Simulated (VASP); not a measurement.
# NdSbO4 (C2/m) in VASP: single point with PBE

Aim: the single point of NdSbO4 with PBE.

Program: VASP 6.6.1. These are calculated values, not measurements. Logs are shortened: lines on timing, memory, paths and dates and some standing lists are left out, and cuts for length are marked.

**1. The cell of the first run**

It takes space group C2/m (No. 12, monoclinic). Conventional cell: a = 6.714 Å, b = 9.494 Å, c = 4.763 Å, α = 90.00°, β = 117.64°, γ = 90.00°. Nd (site symmetry 2/m) has 4 O at 2.32 Å within 3.1 Å. Within 3.1 Å of Sb (site symmetry 2/m) lie 4 O at 2.31 Å. O (site symmetry 1) has 1 O at 1.50 Å within 2.0 Å.

The cell was generated, and may not be a known phase.

**2. Single point, PBE**

The input, INCAR:

```
SYSTEM = NdSbO4
PREC     = Accurate       ! precision mode
ENCUT    = 600            ! plane-wave cutoff, eV
EDIFF    = 1E-6           ! SCF threshold, eV
ISMEAR   = 0              ! smearing method
SIGMA    = 0.15           ! smearing width, eV
LREAL    = .FALSE.        ! projectors in reciprocal space
LASPH    = .TRUE.         ! aspherical terms in the spheres
NELM     = 200            ! most SCF steps
ALGO     = Normal         ! electronic algorithm
ISIF     = 2              ! what is computed and relaxed
LWAVE    = .FALSE.        ! write WAVECAR
LCHARG   = .FALSE.        ! write CHGCAR
GGA      = PE             ! functional
NBANDS   = 30             ! bands
GGA_COMPAT= .FALSE.      
LMAXMIX  = 6              ! l up to which the mixer works
```

The input, KPOINTS:

```
Automatic mesh
0
G
  3 3 2
  0 0 0
```

The input, POSCAR:

```
NdSbO4
1.0
    3.3562044989     -4.7467682676      0.0814751249
    3.3562044989      4.7467682676      0.0814751249
   -2.3114206786      0.0000000000      4.1650029539
Nd Sb O
1 1 4
Direct
    0.0000000000      0.0000000000      0.5000000000
    0.5000000000      0.5000000000      0.5000000000
    0.6883574282      0.8463444365     -0.0104998479
    0.1536555635      0.3116425718      1.0104998479
    0.3116425718      0.1536555635      1.0104998479
    0.8463444365      0.6883574282     -0.0104998479
```

Potentials or basis: VASP PAW PBE potentials, release 64 (Nd, Sb, O).

The run is started by

```bash
> cat potpaw_PBE.64/Nd/POTCAR potpaw_PBE.64/Sb/POTCAR potpaw_PBE.64/O/POTCAR > POTCAR
> mpirun -np 1 vasp_std > vasp.out
```

OUTCAR:

```text
SYSTEM = NdSbO4
   PREC = Accurate
   ENCUT = 600
   EDIFF = 1E-6
   ISMEAR = 0
   LREAL = .FALSE.
   LASPH = .TRUE.
   NELM = 200
   ISIF = 2
   GGA = PE

 ion  position               nearest neighbor table
   1  0.000  0.000  0.500-   4 2.32   5 2.32   3 2.32   6 2.32   2 3.36   2 3.36
   2  0.500  0.500  0.500-   3 2.31   4 2.31   5 2.31   6 2.31   1 3.36   1 3.36
   3  0.688  0.846  0.990-   6 1.50   2 2.31   1 2.32
   4  0.154  0.312  0.010-   5 1.50   2 2.31   1 2.32
   5  0.312  0.154  0.010-   4 1.50   2 2.31   1 2.32
   6  0.846  0.688  0.990-   3 1.50   2 2.31   1 2.32

  LATTYP: Found a base centered monoclinic cell.
 ALAT       =     6.7143865943
 B/A-ratio  =     1.4139097298
 C/A-ratio  =     0.7094308874
 COS(beta)  =    -0.4638836368

  Lattice vectors:

 A1 = (   3.3562044989,  -4.7467682676,   0.0814751249)
 A2 = (   3.3562044989,   4.7467682676,   0.0814751249)
 A3 = (  -2.3114206786,   0.0000000000,   4.1650029539)

Analysis of symmetry for initial positions (statically):
=====================================================================
 Subroutine PRICEL returns:
 Original cell was already a primitive cell.

 Routine SETGRP: Setting up the symmetry group for a
 base centered monoclinic supercell.

 Subroutine GETGRP returns: Found  4 space group operations
 (whereof  4 operations were pure point group operations)
 out of a pool of  4 trial point group operations.

The static configuration has the point symmetry C_2h.

Analysis of symmetry for dynamics (positions and initial velocities):
=====================================================================
 Subroutine PRICEL returns:
 Original cell was already a primitive cell.

 Routine SETGRP: Setting up the symmetry group for a
 base centered monoclinic supercell.

 Subroutine GETGRP returns: Found  4 space group operations
 (whereof  4 operations were pure point group operations)
 out of a pool of  4 trial point group operations.

The dynamic configuration has the point symmetry C_2h.

 Subroutine INISYM returns: Found  4 space group operations
 (whereof  4 operations are pure point group operations),
 and found     1 'primitive' translations

----------------------------------------------------------------------------------------

                                     Primitive cell

  volume of cell :     134.4942

  direct lattice vectors                    reciprocal lattice vectors
     3.356204499 -4.746768268  0.081475125     0.146997424 -0.105334824  0.081578066
     3.356204499  4.746768268  0.081475125     0.146997424  0.105334824  0.081578066
    -2.311420679  0.000000000  4.165002954    -0.005751080  0.000000000  0.236904234

  length of vectors
     5.813996545  5.813996545  4.763393240     0.198390143  0.198390143  0.236974030

  position of ions in fractional coordinates (direct lattice)
     0.000000000  0.000000000  0.500000000
     0.500000000  0.500000000  0.500000000
     0.688357428  0.846344436  0.989500152
     0.153655564  0.311642572  0.010499848
     0.311642572  0.153655564  0.010499848
     0.846344436  0.688357428  0.989500152

  ion indices of the primitive-cell ions
   primitive index   ion index
                 1           1
                 2           2
                 3           3
                 4           4
                 5           5
                 6           6

----------------------------------------------------------------------------------------

 KPOINTS: Automatic mesh

Automatic generation of k-mesh.
 Grid dimensions read from file:
 generate k-points for:    3    3    2

 Generating k-lattice:

  Cartesian coordinates                     Fractional coordinates (reciprocal lattice)
     0.048999141 -0.035111608  0.027192689     0.333333333 -0.000000000 -0.000000000
     0.048999141  0.035111608  0.027192689    -0.000000000  0.333333333 -0.000000000
    -0.002875540  0.000000000  0.118452117    -0.000000000 -0.000000000  0.500000000

  Length of vectors
     0.066130048  0.066130048  0.118487015

  Shift w.r.t. Gamma in fractional coordinates (k-lattice)
     0.000000000  0.000000000  0.000000000

 Subroutine IBZKPT returns following result:
 ===========================================

 Found      8 irreducible k-points:

 Following reciprocal coordinates:
            Coordinates               Weight
  0.000000  0.000000  0.000000      1.000000
  0.333333  0.000000  0.000000      4.000000
  0.333333  0.333333  0.000000      2.000000
 -0.333333  0.333333  0.000000      2.000000
  0.000000  0.000000  0.500000      1.000000
  0.333333 -0.000000  0.500000      4.000000
  0.333333  0.333333  0.500000      2.000000
 -0.333333  0.333333  0.500000      2.000000
   k-points           NKPTS =      8   k-points in BZ     NKDIM =      8   number of bands    NBANDS=     30
   number of dos      NEDOS =    301   number of ions     NIONS =      6
   total plane-waves  NPLWV =  92160
   dimension x,y,z NGX =    48 NGY =   48 NGZ =   40
   dimension x,y,z NGXF=    96 NGYF=   96 NGZF=   80
   ions per type =               1   1   4
   NGX,Y,Z   is equivalent  to a cutoff of  13.73, 13.73, 13.96 a.u.
   NGXF,Y,Z  is equivalent  to a cutoff of  27.45, 27.45, 27.92 a.u.
 SYSTEM =  NdSbO4
   PREC   = accura    normal or accurate (medium, high low for compatibility)
   ISTART =      0    job   : 0-new  1-cont  2-samecut
   ICHARG =      2    charge: 1-file 2-atom 10-const
   ISPIN  =      1    spin polarized calculation?
   LNONCOLLINEAR =      F non collinear calculations
   LSORBIT =      F    spin-orbit coupling
   LASPH  =      T    aspherical Exc in radial PAW
   ENCUT  =  600.0 eV  44.10 Ry    6.64 a.u.  11.61 11.61  9.51*2*pi/ulx,y,z
   NELM   =    200;   NELMIN=  2; NELMDL= -5     # of ELM steps
   EDIFF  = 0.1E-05   stopping-criterion for ELM
   LREAL  =      F    real-space projection
   EDIFFG = 0.1E-04   stopping-criterion for IOM
   NSW    =      0    number of steps for IOM
   IBRION =     -1    ionic relax: 0-MD 1-quasi-New 2-CG
   NFREE  =      0    steps in history (QN), initial steepest desc. (CG)
   ISIF   =      2    stress and relaxation
   ISYM   =      2    0-nonsym 1-usesym 2-fastsym
   POTIM  = 0.5000    time-step for ionic-motion
   TEBEG  =    0.0;   TEEND  =   0.0 temperature during run
   PSTRESS=    0.0 pullay stress
   NELECT =      43.0000    total number of electrons
   NUPDOWN=      -1.0000    fix difference up-down
   EMIN   =  10.00;   EMAX   =-10.00  energy-range for DOS
   EFERMI =   0.00;   METHOD = LEGACY
   ISMEAR =     0;   SIGMA  =   0.15  broadening in eV -4-tet -1-fermi 0-gaus
   EFERMI_NEDOS =   21; number of points for ismear=-14 and -15
   IALGO  =     38    algorithm
   IMIX   =      4    mixing-type and parameters
     AMIX     =   0.40;   BMIX     =  1.00
     AMIX_MAG =   1.60;   BMIX_MAG =  1.00
  volume/ion in A,a.u.               =      22.42       151.27
  Fermi-wavevector in a.u.,A,eV,Ry     =   1.119429  2.115414 17.049742  1.253121
  Thomas-Fermi vector in A             =   2.256068
   LORBIT       =      0    0 simple, 1 ext, 2 COOP (PROOUT), +10 PAW based schemes
   GGA     = PE    functional components
   LHFCALC =     F    Hartree Fock is set to
   AEXX    =    0.0000 exact exchange contribution
   IVDW    =     0    specifies the selected vdW correction
   LEPSILON=     F    determine dielectric tensor
   LRPA    =     F    only Hartree local field effects (RPA)
 non-spin polarized calculation
 Gauss-broadening in eV      SIGMA  =   0.15
  energy-cutoff  :      600.00
  volume of cell :      134.49
 maximum number of plane-waves:      4513
 NGX is ok and might be reduce to    48
   NGX = 23   NGY = 23   NGZ = 19

 number of electron      42.9999996 magnetization

 Free energy of the ion-electron system (eV)
  ---------------------------------------------------
  ext. energy  EPLUGINS =         0.00000000
  ---------------------------------------------------
  free energy    TOTEN  =       -33.57986031 eV

  energy without entropy =      -33.29018551  energy(sigma->0) =      -33.43502291

 E-fermi :   2.5045     XC(G=0):  -8.1232

 val. band max:        2.4728323971   @ k =   0.3333  -0.0000   0.5000
 cond. band min:       2.5062215022   @ k =   0.3333   0.0000   0.0000
 fundamental gap:      0.0333891051
 Fermi energy:         2.5045474166

 k-point     1 :       0.0000    0.0000    0.0000
  band No.  band energies     occupation
      1     -34.7234      2.00000
      2     -20.5292      2.00000
      3     -20.0616      2.00000
      4     -16.2303      2.00000
      5     -15.9651      2.00000
      6     -15.3733      2.00000
[... 22 lines left out ...]
     29       4.3775      0.00000
     30       4.5736      0.00000

 k-point     2 :       0.3333    0.0000    0.0000
  band No.  band energies     occupation
      1     -34.7233      2.00000
      2     -20.5584      2.00000
      3     -20.0298      2.00000
      4     -16.2338      2.00000
      5     -15.9734      2.00000
      6     -15.3727      2.00000
[... 22 lines left out ...]
     29       4.8378      0.00000
     30       5.1694      0.00000

 k-point     3 :       0.3333    0.3333    0.0000
  band No.  band energies     occupation
      1     -34.7233      2.00000
      2     -20.5634      2.00000
      3     -20.0232      2.00000
      4     -16.2410      2.00000
      5     -15.9741      2.00000
      6     -15.3727      2.00000
[... 22 lines left out ...]
     29       4.8474      0.00000
     30       5.1170      0.00000

 k-point     4 :      -0.3333    0.3333    0.0000
  band No.  band energies     occupation
      1     -34.7233      2.00000
      2     -20.5403      2.00000
      3     -20.0475      2.00000
      4     -16.2444      2.00000
      5     -15.9664      2.00000
      6     -15.3733      2.00000
[... 22 lines left out ...]
     29       5.0963      0.00000
     30       5.1750      0.00000

 k-point     5 :       0.0000    0.0000    0.5000
  band No.  band energies     occupation
      1     -34.7204      2.00000
      2     -20.6779      2.00000
      3     -19.9483      2.00000
      4     -16.2028      2.00000
      5     -15.9853      2.00000
      6     -15.3080      2.00000
[... 22 lines left out ...]
     29       4.3271      0.00000
     30       5.1299      0.00000

 k-point     6 :       0.3333   -0.0000    0.5000
  band No.  band energies     occupation
      1     -34.7205      2.00000
      2     -20.6579      2.00000
      3     -19.9656      2.00000
      4     -16.2012      2.00000
      5     -15.9891      2.00000
      6     -15.3286      2.00000
[... 22 lines left out ...]
     29       5.0868      0.00000
     30       5.1357      0.00000

 k-point     7 :       0.3333    0.3333    0.5000
  band No.  band energies     occupation
      1     -34.7205      2.00000
      2     -20.6517      2.00000
      3     -19.9721      2.00000
      4     -16.1985      2.00000
      5     -15.9899      2.00000
      6     -15.3284      2.00000
[... 22 lines left out ...]
     29       4.6753      0.00000
     30       5.2175      0.00000

 k-point     8 :      -0.3333    0.3333    0.5000
  band No.  band energies     occupation
      1     -34.7204      2.00000
      2     -20.6658      2.00000
      3     -19.9609      2.00000
      4     -16.1973      2.00000
      5     -15.9869      2.00000
      6     -15.3076      2.00000
[... 22 lines left out ...]
     29       4.7596      0.00000
     30       5.6109      0.00000

------------------------ aborting loop because EDIFF is reached ----------------------------------------

  FORCE on cell =-STRESS in cart. coord.  units (eV):
  Direction    XX          YY          ZZ          XY          YZ          ZX
  --------------------------------------------------------------------------------------
  -------------------------------------------------------------------------------------
  Total       -0.8736705     -0.7602746     -2.6863729      0.0000000      0.0000000      0.1723848
  in kB      -10.4076970     -9.0568551    -32.0017160      0.0000000      0.0000000      2.0535527
  external PRESSURE =     -17.1554227 kB  Pullay stress =       0.0000000 kB

 VOLUME and BASIS-vectors are now :
 -----------------------------------------------------------------------------
  energy-cutoff  :      600.00
  volume of cell :      134.49
      direct lattice vectors                 reciprocal lattice vectors
     3.356204499 -4.746768268  0.081475125     0.146997424 -0.105334824  0.081578066
     3.356204499  4.746768268  0.081475125     0.146997424  0.105334824  0.081578066
    -2.311420679  0.000000000  4.165002954    -0.005751080  0.000000000  0.236904234

 POSITION                                       TOTAL-FORCE (eV/Angst)
 -----------------------------------------------------------------------------------
     -1.15571      0.00000      2.08250         0.000000      0.000000      0.000000
      2.20049      0.00000      2.16398         0.000000      0.000000      0.000000
      2.86362      0.74993      4.24631         0.077510     -0.162257      0.390774
      1.53737      0.74993      0.08164        -0.077510     -0.162257     -0.390774
      1.53737     -0.74993      0.08164        -0.077510      0.162257     -0.390774
      2.86362     -0.74993      4.24631         0.077510      0.162257      0.390774
 -----------------------------------------------------------------------------------
    total drift:                                0.000000     -0.000000     -0.000000

  FREE ENERGIE OF THE ION-ELECTRON SYSTEM (eV)
  ---------------------------------------------------
  free  energy   TOTEN  =       -33.5798603083 eV

  energy  without entropy=      -33.2901855106  energy(sigma->0) =      -33.43502291
```

Wall time 2.9 min (1 thread of Intel Xeon (Emerald Rapids), shared host); peak memory 0.32 GiB.

What came out:

- Free energy: -33.5799 eV
- Pressure: -1.7 GPa
- Largest force: 0.430 eV/Å
- Band gap on the k mesh: zero (an odd number of electrons rules out a gap without spin polarisation)

Forces on the atoms (eV/Å):
```
Nd   0.000  0.000  0.000
Sb   0.000  0.000  0.000
O    0.078 -0.162  0.391
O   -0.078 -0.162 -0.391
O   -0.078  0.162 -0.391
O    0.078  0.162  0.391
```

Caveat: the k points lie up to 0.70 Å⁻¹ apart, too coarse for converged energies and pressures of a metal; spin-orbit coupling is left out, which moves the levels of the heavy elements; an odd number of electrons without spin polarisation forces a metal; a magnetic or distorted state may lie lower; the run has no spin polarisation; semilocal functionals describe open f shells poorly, which spoils levels, moments and volumes.

The gap in the log of VASP goes by the Fermi energy; the results here count the filled bands.